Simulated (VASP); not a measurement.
These are LDA (Ceperley-Alder, Perdew-Zunger), VASP's LDA PAW potentials (set 64) (plane waves; VASP 6.6.1) values and carry that method's errors. Each cell was relaxed at this level.

Q: Which of these has an unstable (imaginary) mode at Γ?
A) PbClF, P2_1 (4)
B) Na2Te, Fm-3m (225)
C) BeSe, F-43m (216)
D) HgS, F-43m (216)

A: A, PbClF, P2_1 (4). Its optical Γ-point modes are 63i, 47i, 45, 49, 63, 65, 78, 102, 118, 132, 196, 203, 205, 216, 219 cm⁻¹.
